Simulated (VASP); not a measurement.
Method: PBE GGA, VASP's PBE PAW potentials (set 64) (plane waves; VASP 6.6.1).

VASP ran on this input.

File KPOINTS:
```
K-points
0
Gamma
  5 4 1
```

### POSCAR
```
CsBr(110) slab
1.0
  4.3897930130   0.0000000000   0.0000000000
  0.0000000000   6.2081046282   0.0000000000
  0.0000000000   0.0000000000  24.6610835611
Cs Br
3 3
Cartesian
  0.0000000000   3.1040523141   9.2265005149
  0.0000000000   0.0000000000  12.3305417805
  0.0000000000   3.1040523141  15.4345830462
  2.1948965065   0.0000000000   9.2265005149
  2.1948965065   3.1040523141  12.3305417805
  2.1948965065   0.0000000000  15.4345830462
```

INCAR:
```
# general
SYSTEM  = CsBr(110) slab
PREC    = Normal
ENCUT   = 400   # plane-wave cut-off (eV)
LREAL   = .FALSE.   # projection in real space or not
LASPH   = .TRUE.   # aspherical one-centre terms

# electronic loop
EDIFF   = 1E-5   # SCF stop (eV)
NELM    = 100   # most electronic steps
NELMIN  = 4
ALGO    = Normal
LMAXMIX = 4

# smearing
ISMEAR  = 0   # Gaussian
SIGMA   = 0.05   # width (eV)

# functional
GGA     = PE

# ions
IBRION  = 2
NSW     = 50   # most ionic steps
ISIF    = 2
EDIFFG  = -0.03   # ionic stop

# output
LWAVE   = .TRUE.
LCHARG  = .FALSE.

# other
LDIPOL  = .TRUE.
IDIPOL  = 3
DIPOL   = 0.5 0.5 0.5
```

POTCAR, in this order: Cs_sv Br (PBE.64 set). Program: vasp_std.

Output

### OSZICAR
```
       N       E                     dE             d eps       ncg     rms          rms(c)
DAV:   1     0.430227638627E+03    0.43023E+03   -0.14032E+04   520   0.101E+03
DAV:   2     0.652047044168E+02   -0.36502E+03   -0.35836E+03   744   0.219E+02
DAV:   3    -0.159099991218E+02   -0.81115E+02   -0.80972E+02   576   0.110E+02
DAV:   4    -0.190337482619E+02   -0.31237E+01   -0.31205E+01   576   0.280E+01
DAV:   5    -0.190967889220E+02   -0.63041E-01   -0.63016E-01   672   0.340E+00    0.341E+00
DAV:   6    -0.180154883819E+02    0.10813E+01   -0.17857E+00   572   0.434E+00    0.208E+00
DAV:   7    -0.177293393181E+02    0.28615E+00   -0.86034E-01   676   0.298E+00    0.130E+00
DAV:   8    -0.176597530929E+02    0.69586E-01   -0.79049E-02   576   0.154E+00    0.313E-01
DAV:   9    -0.176409722588E+02    0.18781E-01   -0.42958E-02   592   0.730E-01    0.233E-01
DAV:  10    -0.176322479960E+02    0.87243E-02   -0.14717E-02   584   0.558E-01    0.964E-02
DAV:  11    -0.176321076759E+02    0.14032E-03   -0.50770E-03   616   0.261E-01    0.712E-02
DAV:  12    -0.176348952359E+02   -0.27876E-02   -0.14593E-03   560   0.181E-01    0.371E-02
DAV:  13    -0.176356260617E+02   -0.73083E-03   -0.48128E-04   544   0.787E-02    0.223E-02
DAV:  14    -0.176366637530E+02   -0.10377E-02   -0.14436E-04   556   0.469E-02    0.138E-02
DAV:  15    -0.176373089749E+02   -0.64522E-03   -0.70790E-05   544   0.324E-02    0.678E-03
DAV:  16    -0.176376967121E+02   -0.38774E-03   -0.44996E-05   492   0.229E-02    0.459E-03
DAV:  17    -0.176378136607E+02   -0.11695E-03   -0.16904E-05   400   0.128E-02    0.263E-03
DAV:  18    -0.176379176576E+02   -0.10400E-03   -0.12302E-05   416   0.102E-02    0.158E-03
DAV:  19    -0.176379692385E+02   -0.51581E-04   -0.31476E-06   352   0.543E-03    0.122E-03
DAV:  20    -0.176380090069E+02   -0.39768E-04   -0.34972E-06   352   0.434E-03    0.685E-04
DAV:  21    -0.176380197176E+02   -0.10711E-04   -0.92866E-07   356   0.262E-03    0.446E-04
DAV:  22    -0.176380241885E+02   -0.44709E-05   -0.45007E-07   344   0.158E-03
   1 F= -.17638024E+02 E0= -.17638024E+02  d E =-.176380E+02
       N       E                     dE             d eps       ncg     rms          rms(c)
DAV:   1    -0.176382595584E+02   -0.23984E-03   -0.27886E-02   556   0.543E-01    0.163E-02
DAV:   2    -0.176383104442E+02   -0.50886E-04   -0.56979E-04   548   0.801E-02    0.724E-03
DAV:   3    -0.176383099583E+02    0.48585E-06   -0.42788E-06   360   0.986E-03    0.514E-03
DAV:   4    -0.176383101701E+02   -0.21183E-06   -0.47872E-06   324   0.952E-03
   2 F= -.17638310E+02 E0= -.17638310E+02  d E =-.285982E-03
       N       E                     dE             d eps       ncg     rms          rms(c)
DAV:   1    -0.176385650144E+02   -0.25506E-03   -0.25083E-01   536   0.163E+00    0.494E-02
DAV:   2    -0.176390334393E+02   -0.46842E-03   -0.51628E-03   568   0.242E-01    0.218E-02
DAV:   3    -0.176390356503E+02   -0.22109E-05   -0.43897E-05   512   0.298E-02    0.152E-02
DAV:   4    -0.176390464659E+02   -0.10816E-04   -0.30884E-05   452   0.240E-02    0.488E-03
DAV:   5    -0.176390537520E+02   -0.72862E-05   -0.68419E-06   344   0.970E-03
   3 F= -.17639054E+02 E0= -.17639054E+02  d E =-.102956E-02
       N       E                     dE             d eps       ncg     rms          rms(c)
DAV:   1    -0.176381449673E+02    0.90150E-03   -0.10017E+00   508   0.327E+00    0.101E-01
DAV:   2    -0.176400388548E+02   -0.18939E-02   -0.20874E-02   572   0.487E-01    0.425E-02
DAV:   3    -0.176400522769E+02   -0.13422E-04   -0.17886E-04   576   0.598E-02    0.297E-02
DAV:   4    -0.176400815700E+02   -0.29293E-04   -0.92741E-05   476   0.412E-02    0.111E-02
DAV:   5    -0.176401100548E+02   -0.28485E-04   -0.26948E-05   444   0.190E-02    0.492E-03
DAV:   6    -0.176401473672E+02   -0.37312E-04   -0.10740E-05   372   0.138E-02    0.578E-03
DAV:   7    -0.176401665826E+02   -0.19215E-04   -0.84088E-06   340   0.127E-02    0.333E-03
DAV:   8    -0.176401807676E+02   -0.14185E-04   -0.63238E-06   352   0.947E-03    0.156E-03
DAV:   9    -0.176401951684E+02   -0.14401E-04   -0.26661E-06   332   0.557E-03    0.607E-04
DAV:  10    -0.176402024349E+02   -0.72665E-05   -0.18359E-06   348   0.356E-03
   4 F= -.17640202E+02 E0= -.17640202E+02  d E =-.217825E-02
```

OUTCAR:
```
------------------------ aborting loop because EDIFF is reached ----------------------------------------
  FORCE on cell =-STRESS in cart. coord.  units (eV):
  Direction    XX          YY          ZZ          XY          YZ          ZX
  --------------------------------------------------------------------------------------
  Total        0.4139018     -2.4017945     -0.3125880      0.0000000      0.0000000      0.0000000
  in kB        0.9867172     -5.7257345     -0.7451912      0.0000000      0.0000000      0.0000000
  external PRESSURE =      -1.8280695 kB  Pullay stress =       0.0000000 kB
  volume of cell :      672.07
      direct lattice vectors                 reciprocal lattice vectors
     4.389793013  0.000000000  0.000000000     0.227801174  0.000000000  0.000000000
     0.000000000  6.208104628  0.000000000     0.000000000  0.161079759  0.000000000
     0.000000000  0.000000000 24.661083561     0.000000000  0.000000000  0.040549719
 POSITION                                       TOTAL-FORCE (eV/Angst)
 -----------------------------------------------------------------------------------
      0.00000      3.10405      9.25331         0.000000     -0.000000      0.025688
      0.00000      0.00000     12.33054         0.000000     -0.000000     -0.000000
      0.00000      3.10405     15.40777         0.000000     -0.000000     -0.025688
      2.19490      0.00000      9.22709         0.000000     -0.000000      0.016579
      2.19490      3.10405     12.33054         0.000000     -0.000000     -0.000000
      2.19490      0.00000     15.43399         0.000000      0.000000     -0.016579
 -----------------------------------------------------------------------------------
    total drift:                                0.000000      0.000000     -0.000000
  FREE ENERGIE OF THE ION-ELECTRON SYSTEM (eV)
  ---------------------------------------------------
  free  energy   TOTEN  =       -17.6402024349 eV

  energy  without entropy=      -17.6402024349  energy(sigma->0) =      -17.64020243

 reached required accuracy - stopping structural energy minimisation
```
(Selected blocks of OUTCAR.)

### CONTCAR
```
CsBr(110) slab
   1.00000000000000
     4.3897930130000002    0.0000000000000000    0.0000000000000000
     0.0000000000000000    6.2081046282000001    0.0000000000000000
     0.0000000000000000    0.0000000000000000   24.6610835610999999
  Cs              Br
     3     3
Direct
     0.0000000000000000    0.5000000000000000    0.3752190896241981
     0.0000000000000000    0.0000000000000000    0.5000000000000000
     0.0000000000000000    0.5000000000000000    0.6247809103758019
     0.5000000000000000    0.0000000000000000    0.3741560913361472
     0.5000000000000000    0.5000000000000000    0.5000000000000000
     0.5000000000000000    0.0000000000000000    0.6258439086638529
```

The cell is a thin slab with vacuum, built from CsBr (CsCl type): (110) face.
